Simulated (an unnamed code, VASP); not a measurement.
# InS in two plane-wave programs

One calculation is typed for both programs; each brings its own data sets and cutoff. How far apart do they land? The cell is taken from a series of runs on this material, whose earlier steps may have relaxed, scaled, displaced or heated it; both programs get it as it stands.

Program: the unnamed code. Level of theory: plane waves, with VASP 6.6.1 beside it; zone-centre phonons at PBEsol. Results are calculated unless marked as measured.

### Step 1. The structure

The cell holds 4 atoms: 2 In and 2 S. Its edges and angles: a = 3.998 Å, b = 3.883 Å, c = 33.700 Å, α = 90.0°, β = 90.0°, γ = 121.0°. Vacuum lies along c.

As a file:

```xyz
4
Lattice="3.9980 0.0000 0.0000 -1.9990 3.3292 0.0000 0.0000 0.0000 33.7000" Properties=species:S:1:pos:R:3
In    0.0000    2.2037   12.3909
In    0.0000    2.2037    9.6091
S     1.9990    1.1254   13.5329
S     1.9990    1.1254    8.4671
```

### Step 2. VASP: zone-centre phonons, PBEsol

Second derivatives magnify differences that forces hide, and they need a tight electronic threshold.

Lines of VASP's logs that name or quote its potential files are left out.

INCAR reads:

```
SYSTEM = InS
PREC = Accurate
ENCUT = 500
EDIFF = 1E-08
NELM = 120
ISMEAR = 0
SIGMA = 0.01
LREAL = .FALSE.
ALGO = Normal
GGA = PS
NBANDS = 25
LORBIT = 11
LWAVE = .FALSE.
LCHARG = .FALSE.
ISIF = 2
IBRION = 8
LASPH = .TRUE.
GGA_COMPAT = .FALSE.
EFERMI = MIDGAP
NELMDL = -8
KPAR = 2
```

POSCAR reads:

```
InS
1.0
    3.9979692178      0.0000000000      0.0000000000
   -1.9989846089      3.3291758713      0.0000000000
    0.0000000000      0.0000000000     33.7000000000
In S
2 2
Direct
    0.3309721124      0.6619442248      0.3676830263
    0.3309721124      0.6619442248      0.2851359648
    0.6690278876      0.3380557752      0.4015686213
    0.6690278876      0.3380557752      0.2512503698
```

KPOINTS reads:

```
Automatic mesh
0
Gamma
9 9 1
0 0 0
```

The projector-augmented-wave data sets are In_d and S (PBE family, release 64).

Started as:

```bash
> mpirun -np 2 vasp_std
```

Numbers of over 12 decimals in the logs are rounded to 6 here.

Output:

```text
[banner, memory and clock lines left out]
running    2 mpi-ranks, on    1 nodes
 distrk:  each k-point on    1 cores,    2 groups
 distr:  one band on    1 cores,    1 groups

 POSCAR found type information on POSCAR InS
 POSCAR found :  2 types and       4 ions
|                                                                             |
|               ----> ADVICE to this user running VASP <----                  |
|                                                                             |
|     You enforced a specific xc type in the INCAR file but a different       |
|     [... a line on the potential file left out ...]
|     I HOPE YOU KNOW WHAT YOU ARE DOING!                                     |
|                                                                             |

 LDA part: xc-table for (Slater+PW92), standard interpolation
 POSCAR, INCAR and KPOINTS ok, starting setup
 FFT: planning ... GRIDC
 FFT: planning ... GRID_SOFT
 FFT: planning ... GRID
 WAVECAR not read
 entering main loop
       N       E                     dE             d eps       ncg     rms          rms(c)
DAV:   1     0.305184210893E+03    0.30518E+03   -0.14760E+04  1394   0.114E+03
DAV:   2     0.208341564265E+02   -0.28435E+03   -0.27980E+03  1509   0.289E+02
DAV:   3    -0.164565205732E+02   -0.37291E+02   -0.36983E+02  1705   0.128E+02
DAV:   4    -0.174721983416E+02   -0.10157E+01   -0.10138E+01  1571   0.271E+01
DAV:   5    -0.175109253173E+02   -0.38727E-01   -0.38722E-01  1872   0.477E+00
DAV:   6    -0.175122169213E+02   -0.12916E-02   -0.12916E-02  1868   0.745E-01
DAV:   7    -0.175122403744E+02   -0.23453E-04   -0.23453E-04  1988   0.105E-01
DAV:   8    -0.175122412656E+02   -0.89121E-06   -0.89124E-06  1924   0.194E-02    0.880E+00
DAV:   9    -0.167848225941E+02    0.72742E+00   -0.16968E+00  1697   0.212E+01    0.580E+00
DAV:  10    -0.167695561815E+02    0.15266E-01   -0.72560E-01  1831   0.628E+00    0.129E+00
DAV:  11    -0.167575933232E+02    0.11963E-01   -0.95222E-02  1923   0.361E+00    0.115E+00
DAV:  12    -0.167580683336E+02   -0.47501E-03   -0.97674E-03  1439   0.526E-01    0.332E-01
DAV:  13    -0.167579308636E+02    0.13747E-03   -0.15585E-03  1959   0.423E-01    0.223E-01
DAV:  14    -0.167579722194E+02   -0.41356E-04   -0.59861E-04  1711   0.203E-01    0.471E-02
[...]
DAV:  25    -0.167581998663E+02   -0.14420E-05   -0.20871E-08  1079   0.477E-04    0.482E-04
DAV:  26    -0.167582007659E+02   -0.89961E-06   -0.96888E-09  1080   0.291E-04    0.156E-04
DAV:  27    -0.167582012269E+02   -0.46101E-06   -0.41937E-09  1093   0.289E-04    0.751E-05
DAV:  28    -0.167582016653E+02   -0.43837E-06   -0.70651E-09  1076   0.200E-04    0.149E-04
DAV:  29    -0.167582017252E+02   -0.59845E-07   -0.23038E-10  1148   0.149E-04    0.763E-05
DAV:  30    -0.167582017691E+02   -0.43937E-07    0.72237E-11   993   0.712E-05    0.183E-05
DAV:  31    -0.167582017887E+02   -0.19577E-07    0.20447E-10  1042   0.525E-05    0.266E-05
DAV:  32    -0.167582017912E+02   -0.25202E-08    0.33407E-10   873   0.326E-05
   1 F= -.16758202E+02 E0= -.16758202E+02  d E =0.000000E+00
 Linear response reoptimize wavefunctions to high precision
DAV:   1    -0.167582017949E+02   -0.36780E-08    0.34605E-10   877   0.210E-05
DAV:   2    -0.167582017948E+02    0.65484E-10    0.35280E-10   825   0.128E-05
 Linear response DOF=           6
 Linear response progress:
  Degree of freedom:   1/  6
       N       E                     dE             d eps       ncg     rms          rms(c)
RMM:   1    -0.231170485728E+00   -0.23117E+00   -0.84745E-02  2935   0.445E+00
RMM:   2    -0.233133569388E+00   -0.19631E-02   -0.18752E-02  3289   0.106E+00    0.117E-01
RMM:   3    -0.233220823418E+00   -0.87254E-04   -0.24980E-03  3726   0.345E-01    0.525E-02
RMM:   4    -0.233096867409E+00    0.12396E-03   -0.24422E-04  3812   0.122E-01    0.345E-02
RMM:   5    -0.233070861911E+00    0.26005E-04   -0.36755E-05  3860   0.459E-02    0.398E-03
RMM:   6    -0.233067733861E+00    0.31281E-05   -0.74017E-06  3982   0.194E-02    0.223E-03
RMM:   7    -0.233069995056E+00   -0.22612E-05   -0.80657E-07  4038   0.694E-03    0.173E-03
RMM:   8    -0.233071747673E+00   -0.17526E-05    0.39063E-07  3911   0.315E-03    0.490E-04
RMM:   9    -0.233071136378E+00    0.61130E-06    0.35468E-07  4071   0.149E-03    0.454E-04
RMM:  10    -0.233070859418E+00    0.27696E-06    0.41910E-07  4071   0.752E-04    0.168E-04
RMM:  11    -0.233070882824E+00   -0.23406E-07    0.16630E-08  4141   0.411E-04    0.982E-05
RMM:  12    -0.233070704515E+00    0.17831E-06    0.82720E-08  4105   0.232E-04    0.405E-05
RMM:  13    -0.233070717877E+00   -0.13363E-07    0.10188E-07  4225   0.141E-04    0.418E-05
RMM:  14    -0.233070708451E+00    0.94267E-08    0.38057E-08  4085   0.885E-05    0.344E-05
 first order change of Fermi-energy   0.25818E-03
 force on displaced ion       1 direction 1 :  -5.269   0.015   0.002
 Linear response progress:
  Degree of freedom:   2/  6
       N       E                     dE             d eps       ncg     rms          rms(c)
RMM:   1    -0.230447954766E+00   -0.23045E+00   -0.77738E-02  1795   0.448E+00
RMM:   2    -0.232647161662E+00   -0.21992E-02   -0.18974E-02  2010   0.105E+00    0.114E-01
RMM:   3    -0.232719219355E+00   -0.72058E-04   -0.24522E-03  2285   0.342E-01    0.509E-02
[...]
RMM:   3    -0.254447640333E+00    0.12659E-03   -0.32948E-03  2313   0.430E-01    0.677E-02
RMM:   4    -0.254205137202E+00    0.24250E-03   -0.36290E-04  2370   0.135E-01    0.475E-02
RMM:   5    -0.254043573929E+00    0.16156E-03   -0.71285E-05  2308   0.579E-02    0.219E-02
RMM:   6    -0.253996884838E+00    0.46689E-04   -0.27884E-05  2424   0.283E-02    0.673E-03
RMM:   7    -0.254024052862E+00   -0.27168E-04   -0.82573E-06  2307   0.103E-02    0.349E-03
RMM:   8    -0.254031348713E+00   -0.72959E-05   -0.34892E-06  2393   0.535E-03    0.237E-03
RMM:   9    -0.254031392892E+00   -0.44179E-07   -0.21216E-06  2480   0.216E-03    0.202E-03
RMM:  10    -0.254030592512E+00    0.80038E-06   -0.40510E-08  2573   0.940E-04    0.291E-03
RMM:  11    -0.254029536307E+00    0.10562E-05   -0.13471E-07  2084   0.881E-04    0.166E-03
RMM:  12    -0.254029398582E+00    0.13772E-06    0.99341E-08  2413   0.548E-04    0.101E-03
RMM:  13    -0.254029446456E+00   -0.47874E-07   -0.11981E-07  2459   0.240E-04    0.821E-04
RMM:  14    -0.254029083572E+00    0.36288E-06    0.51109E-08  2122   0.334E-04    0.158E-04
RMM:  15    -0.254029137806E+00   -0.54235E-07   -0.90155E-09  2418   0.147E-04    0.133E-04
RMM:  16    -0.254029363092E+00   -0.22529E-06    0.16165E-07  2420   0.107E-04    0.952E-05
RMM:  17    -0.254029411181E+00   -0.48089E-07    0.43140E-08  2476   0.113E-04    0.148E-04
RMM:  18    -0.254029371663E+00    0.39518E-07   -0.87933E-08  2278   0.478E-05    0.119E-04
RMM:  19    -0.254029280131E+00    0.91532E-07    0.12595E-08  2425   0.588E-05    0.478E-05
RMM:  20    -0.254029274071E+00    0.60606E-08   -0.34113E-09  2418   0.344E-05    0.287E-05
 first order change of Fermi-energy   0.55926E+00
 force on displaced ion       1 direction 3 :   0.000  -0.248 -11.383
 Linear response progress:
  Degree of freedom:   4/  6
       N       E                     dE             d eps       ncg     rms          rms(c)
RMM:   1    -0.107645586485E+00   -0.10765E+00    0.64268E-03  4292   0.188E+00
RMM:   2    -0.102313573216E+00    0.53320E-02   -0.47406E-03  3301   0.654E-01    0.177E-01
RMM:   3    -0.103065013375E+00   -0.75144E-03   -0.14491E-03  3733   0.253E-01    0.611E-02
RMM:   4    -0.103321263829E+00   -0.25625E-03   -0.24025E-04  3698   0.959E-02    0.219E-02
RMM:   5    -0.103410153888E+00   -0.88890E-04   -0.26452E-05  3936   0.327E-02    0.101E-02
RMM:   6    -0.103403697622E+00    0.64563E-05   -0.24414E-06  3924   0.951E-03    0.434E-03
RMM:   7    -0.103407593233E+00   -0.38956E-05   -0.39275E-07  3823   0.355E-03    0.139E-03
RMM:   8    -0.103412659799E+00   -0.50666E-05   -0.14778E-07  3999   0.140E-03    0.497E-04
RMM:   9    -0.103412679388E+00   -0.19588E-07    0.64856E-07  4272   0.489E-04    0.290E-04
RMM:  10    -0.103411680152E+00    0.99924E-06   -0.14718E-07  3857   0.243E-04    0.857E-05
RMM:  11    -0.103411810329E+00   -0.13018E-06   -0.10515E-06  4085   0.110E-04    0.347E-05
RMM:  12    -0.103411765715E+00    0.44614E-07    0.42952E-08  4349   0.526E-05    0.799E-05
RMM:  13    -0.103411801066E+00   -0.35351E-07   -0.35926E-08  3764   0.397E-05    0.196E-05
RMM:  14    -0.103411802183E+00   -0.11170E-08    0.23686E-08  4076   0.298E-05    0.175E-05
 first order change of Fermi-energy  -0.35218E-04
 force on displaced ion       3 direction 1 :  -5.496  -0.005  -0.001
 Linear response progress:
  Degree of freedom:   5/  6
       N       E                     dE             d eps       ncg     rms          rms(c)
RMM:   1    -0.106775323205E+00   -0.10678E+00    0.54610E-03  2593   0.188E+00
RMM:   2    -0.101701637546E+00    0.50737E-02   -0.50707E-03  2050   0.661E-01    0.168E-01
RMM:   3    -0.102448127983E+00   -0.74649E-03   -0.13343E-03  2283   0.240E-01    0.598E-02
RMM:   4    -0.102698439847E+00   -0.25031E-03   -0.22046E-04  2279   0.926E-02    0.215E-02
RMM:   5    -0.102790624526E+00   -0.92185E-04   -0.25605E-05  2392   0.312E-02    0.945E-03
RMM:   6    -0.102782198980E+00    0.84255E-05   -0.30499E-06  2388   0.906E-03    0.418E-03
RMM:   7    -0.102785333535E+00   -0.31346E-05   -0.32672E-07  2341   0.339E-03    0.135E-03
RMM:   8    -0.102790884848E+00   -0.55513E-05   -0.41197E-08  2372   0.140E-03    0.555E-04
RMM:   9    -0.102791129425E+00   -0.24458E-06    0.11690E-06  2608   0.477E-04    0.356E-04
RMM:  10    -0.102790738547E+00    0.39088E-06    0.28735E-08  2495   0.183E-04    0.253E-04
RMM:  11    -0.102790271745E+00    0.46680E-06   -0.50655E-07  2169   0.122E-04    0.885E-05
RMM:  12    -0.102790163026E+00    0.10872E-06   -0.42325E-07  2412   0.666E-05    0.366E-05
RMM:  13    -0.102790183390E+00   -0.20363E-07   -0.99243E-08  2320   0.392E-05    0.353E-05
RMM:  14    -0.102790191714E+00   -0.83242E-08    0.84867E-08  2579   0.265E-05    0.189E-05
 first order change of Fermi-energy   0.38950E-02
 force on displaced ion       3 direction 2 :  -0.000  -5.621  -0.231
 Linear response progress:
  Degree of freedom:   6/  6
       N       E                     dE             d eps       ncg     rms          rms(c)
RMM:   1    -0.137451998133E+00   -0.13745E+00    0.27219E-02  2485   0.186E+00
RMM:   2    -0.134613274221E+00    0.28387E-02   -0.39708E-03  2022   0.602E-01    0.190E-01
RMM:   3    -0.134713351101E+00   -0.10008E-03   -0.13471E-03  2342   0.256E-01    0.629E-02
RMM:   4    -0.134746336561E+00   -0.32985E-04   -0.16854E-04  2336   0.774E-02    0.347E-02
RMM:   5    -0.134750903467E+00   -0.45669E-05   -0.72268E-05  2411   0.442E-02    0.128E-02
RMM:   6    -0.134720374882E+00    0.30529E-04   -0.54778E-06  2384   0.150E-02    0.729E-03
RMM:   7    -0.134710759939E+00    0.96149E-05   -0.80072E-07  2360   0.468E-03    0.449E-03
RMM:   8    -0.134714473764E+00   -0.37138E-05   -0.60695E-07  2209   0.196E-03    0.242E-03
RMM:   9    -0.134714553564E+00   -0.79800E-07    0.76233E-07  2418   0.202E-03    0.954E-04
RMM:  10    -0.134713917554E+00    0.63601E-06    0.14054E-06  2460   0.745E-04    0.772E-04
RMM:  11    -0.134713700851E+00    0.21670E-06   -0.52752E-07  2334   0.284E-04    0.811E-04
RMM:  12    -0.134713521284E+00    0.17957E-06   -0.98671E-08  2201   0.171E-04    0.481E-04
RMM:  13    -0.134713326135E+00    0.19515E-06    0.27979E-08  2258   0.339E-04    0.540E-04
RMM:  14    -0.134713241989E+00    0.84147E-07   -0.20974E-09  2379   0.116E-04    0.419E-04
RMM:  15    -0.134713238640E+00    0.33485E-08   -0.39829E-09  2338   0.208E-04    0.220E-04
 first order change of Fermi-energy  -0.65581E+00
 force on displaced ion       3 direction 3 :   0.000  -0.241  -6.627
 Linear response finished
```

(Continued in part 2 of 2.)

[Lines on the potential files, build, host, timing and source positions are cut from VASP's logs without a mark.]

[Logs are printed without paths, hosts, clocks, repeated set-up lines and the standing remarks that a program may print on its own settings, such as how far it seeks lower states.]

[Hosts, paths, dates, database ids (printed as entryN), source tags and the programs' standing remarks are cut or masked in the printed files.]
